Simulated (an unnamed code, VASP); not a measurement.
# Cross-check of Ga2O3 (partly crystallised Ga2O3) between VASP and the unnamed code, part 2 of 2

Wanted: the spread between two codes on one cell, functional and k mesh. Of the first pair: The structure shown is the start of the unnamed-code relaxation below; VASP solves that cell, so the two are compared at the walk's first step.

VASP 6.6.1 and the unnamed code.

So far: Set-up; the unnamed code: relaxation, PBE; VASP: single point, PBE, start cell, pair 1.

## (3) VASP: single point, PBE, start cell, pair 1 (continued)

Level of this step: PBE; plane waves and PAW (Ga_d, O) (VASP).

Numbers of over 12 decimals in the logs are rounded to 6 here.

OUTCAR, selected parts (step 3):

```text
  Total      -11.3655318     66.6953247     61.2130032      7.2489585     19.3888345     -5.6943710
  in kB      -17.9709548    105.4573323     96.7887936     11.4619102     30.6572428     -9.0038272
  external PRESSURE =      61.4250571 kB  Pullay stress =       0.0000000 kB

 POSITION                                       TOTAL-FORCE (eV/Angst)
 -----------------------------------------------------------------------------------
      7.60050      1.39000      3.73970         0.691052     -0.172790      0.520172
      7.62180      3.23470      6.28520        -0.358242     -0.146004     -0.827636
      2.36410      7.01210      0.80990         0.531396     -0.823811      0.778576
[...]
9.17880      5.50270      3.65870         0.176106      0.062443     -0.318789
      6.69180      7.76090      6.31750        -0.159696      0.403820      0.125492
      8.94260      0.90320      4.99280        -0.032157     -0.406814      0.445723
      2.98200      2.85040      1.56100        -0.161867      0.005538      0.314407
      3.34760      5.50490      8.53380         0.370269     -0.307918     -0.367120
      1.62000      1.61670      4.01050         0.281178      0.256686      0.197004
      3.73940      7.82350      7.08810        -0.206547     -0.485133      0.346595
      3.55920      2.96720      9.06710        -0.045727      0.455479      0.496233
      6.47000      2.48530      4.94520         0.002252      0.275464      0.011766
      3.84830      0.43770      2.90880        -0.168088     -0.455627      0.487708
[...]
-----------------------------------------------------------------------------------
    total drift:                                0.014345     -0.010780      0.010982

  FREE ENERGIE OF THE ION-ELECTRON SYSTEM (eV)
  ---------------------------------------------------
  free  energy   TOTEN  =      -576.0512543001 eV

  energy  without entropy=     -576.0512543001  energy(sigma->0) =     -576.05125430

[... 3 further parts left out ...]
[key lines of the parts left out:]
E-fermi :   5.4643
```

The run ends at a pressure of 6.14 GPa, with forces up to 1.3 eV/Å.

## (4) Side by side

Known differences besides the potentials themselves: fixed occupations in the unnamed code, narrow Gaussian smearing in VASP; the cutoff is 420 eV in the unnamed code and 520 eV in VASP (PREC = Accurate, projectors in real space). Total energies have different zeros and are not compared.

Forces on 10 of the 100 atoms, those with the largest forces and the largest differences (eV/Å; atoms numbered as in POSCAR):

| atom | unnamed code x, y, z | VASP x, y, z |
| --- | --- | --- |
| Ga2 | -0.377, -0.147, -0.836 | -0.358, -0.146, -0.828 |
| Ga3 | 0.552, -0.867, 0.805 | 0.531, -0.824, 0.779 |
| Ga13 | 0.590, -0.891, 0.385 | 0.573, -0.876, 0.383 |
| Ga36 | 0.923, 0.336, -0.435 | 0.894, 0.346, -0.439 |
| O44 | -0.086, -0.424, 0.424 | -0.032, -0.407, 0.446 |
| O64 | -0.151, 0.653, 0.593 | -0.163, 0.642, 0.563 |
| O76 | 0.273, -0.214, -0.070 | 0.241, -0.262, -0.059 |
| O83 | -0.958, -0.015, -0.496 | -0.925, -0.024, -0.497 |
| O96 | -0.285, 0.185, -0.861 | -0.302, 0.171, -0.841 |
| O97 | 0.161, -0.285, -0.270 | 0.106, -0.300, -0.233 |

The forces differ by 16 meV/Å r.m.s., which is 4.6 % of the r.m.s. force of 0.344 eV/Å (both taken over all components).

## (5) the unnamed code: relaxation, PBE

This run makes the geometry at which the two programs are then compared. The cell compared in this pair holds 1106.25 Å³, against 1013.28 Å³ for the pair before.

The structure compared here is the end of the unnamed-code relaxation.

This is the run of step 2 again, met here at its other cell.

## (6) VASP: single point, PBE, relaxed cell, pair 2

The same cell, functional and mesh now go to VASP, with its own data sets.

INCAR

```
SYSTEM = Ga2O3
PREC = Accurate
ENCUT = 600
EDIFF = 1E-06
NELM = 120
ISMEAR = 0
SIGMA = 0.01
LREAL = Auto
ALGO = Normal
GGA = PE
NBANDS = 512
LORBIT = 11
LWAVE = .FALSE.
LCHARG = .FALSE.
ISIF = 2
LASPH = .TRUE.
GGA_COMPAT = .FALSE.
EFERMI = MIDGAP
NCORE = 2
```

POSCAR

```
Ga2O3
1.0
    9.7419510000      0.1172570000     -0.2086320000
    0.1172570000     10.5072100000      0.1182300000
   -0.2086320000      0.1182300000     10.8146540000
Ga O
40 60
Direct
    0.7797700000      0.1356800000      0.3860000000
    0.7219300000      0.3266400000      0.5971400000
    0.2438500000      0.6909700000      0.0712200000
    0.4913700000      0.8935700000      0.2941500000
    0.4542000000      0.7488200000      0.5616600000
    0.5037300000      0.6193400000      0.2035800000
    0.2618200000      0.4435500000      0.9540500000
    0.7060100000      0.6144800000      0.6603200000
    0.4693600000      0.7012700000      0.8550600000
    0.2409600000      0.6087700000      0.6702400000
    0.3040000000      0.4198000000      0.2465200000
    0.2118300000      0.1364200000      0.8728800000
    0.9869200000      0.2920900000      0.0608000000
    0.9966700000      0.3297900000      0.7598400000
    0.2598300000      0.1286000000      0.1697800000
    0.9416900000      0.8880300000      0.3041500000
    0.9985600000      0.7823600000      0.5972800000
    0.7438600000      0.5254400000      0.9592100000
    0.7195200000      0.3680600000      0.2047500000
    0.0511300000      0.2784000000      0.3360100000
    0.7292100000      0.1768300000      0.8507200000
    0.5094200000      0.2659400000      0.0483800000
    0.4617900000      0.1199300000      0.6885800000
    0.9884700000      0.5560500000      0.2179800000
    0.2207000000      0.9879700000      0.4578700000
    0.4647700000      0.9667100000      0.9656400000
    0.9935400000      0.0550100000      0.6827800000
    0.4778100000      0.4088800000      0.7749000000
    0.4807000000      0.1537400000      0.4061400000
    0.7357800000      0.0756700000      0.1060800000
[... 64 atom lines left out ...]
    0.5960300000      0.4754300000      0.2868700000
    0.1170200000      0.6815700000      0.2030000000
    0.0942400000      0.9965000000      0.8421900000
    0.5884700000      0.1182500000      0.9608600000
    0.6092400000      0.9971600000      0.4165200000
    0.3626700000      0.0296400000      0.8044100000
```

KPOINTS

```
Automatic mesh
0
Gamma
1 1 1
0 0 0
```

PAW data sets: Ga_d and O (PBE family, release 64).

Command:

```bash
mpirun -np 8 vasp_gam
```

The program printed:

```text
[... set-up lines as in an earlier step ...]
 entering main loop
       N       E                     dE             d eps       ncg     rms          rms(c)
DAV:   1     0.282344941991E+05    0.28234E+05   -0.32796E+05  1024   0.394E+03
DAV:   2     0.673604552070E+04   -0.21498E+05   -0.20446E+05  1024   0.117E+03
DAV:   3     0.463625821760E+03   -0.62724E+04   -0.59245E+04  1256   0.420E+02
DAV:   4    -0.557945418893E+03   -0.10216E+04   -0.99620E+03  1072   0.169E+02
[...]
DAV:  20    -0.583947326242E+03   -0.26720E-06   -0.19126E-05  1312   0.230E-02    0.349E-03
DAV:  21    -0.583947326918E+03   -0.67604E-06   -0.11952E-05   984   0.150E-02    0.210E-03
DAV:  22    -0.583947326980E+03   -0.61802E-07   -0.13931E-06   640   0.854E-03
   1 F= -.58394733E+03 E0= -.58394733E+03  d E =0.000000E+00
```

OUTCAR, selected parts (step 6):

```text
  FREE ENERGIE OF THE ION-ELECTRON SYSTEM (eV)
  ---------------------------------------------------
  free  energy   TOTEN  =      -583.9473269801 eV

  energy  without entropy=     -583.9473269801  energy(sigma->0) =     -583.94732698
```

The run ends at a pressure of 0.42 GPa, with forces up to 0.069 eV/Å.

## (7) Comparison

What differs besides the data sets and the points named for the pairs above, as far as they apply: the cutoff is 420 eV in the unnamed code and 600 eV in VASP (PREC = Accurate, projectors in real space). Total energies have different zeros and are not compared.

Both answers:

| quantity | unnamed code | VASP | difference |
| --- | --- | --- | --- |
| pressure (GPa) | 0.00 | 0.42 | -0.42 |
| gap on the k mesh (eV) | 1.575 | 1.548 | +0.028 |

The largest component of a force difference here is 56 meV/Å. A gap on the mesh is an upper bound, since the band edges may lie between its points.

## (8) Results

```yaml
r_m_s_force_difference_single_point_pbe_start_cell_pair_1: 4.6 % of the r.m.s. force
r_m_s_force_difference_single_point_pbe_relaxed_cell_pair_2: 17 meV/Å
```

**Reading.** The r.m.s. force difference is 4.6 % of the r.m.s. force (single point, PBE, start cell, pair 1), beyond the 3 % picked in this series as the mark of a large difference. What causes the difference of the single point, PBE, start cell, pair 1 pair stays open here. What causes the difference of the single point, PBE, relaxed cell, pair 2 pair stays open here. How closely two codes agree says nothing of how well the functional describes the real material.

[Lines on the potential files, build, host, timing and source positions are cut from VASP's logs without a mark.]

[Logs are printed without paths, hosts, clocks, repeated set-up lines and the standing remarks that a program may print on its own settings, such as how far it seeks lower states.]

[Hosts, paths, dates, database ids (printed as entryN), source tags and the programs' standing remarks are cut or masked in the printed files.]

[VASP runs that did not converge can be left out without a line of their own.]
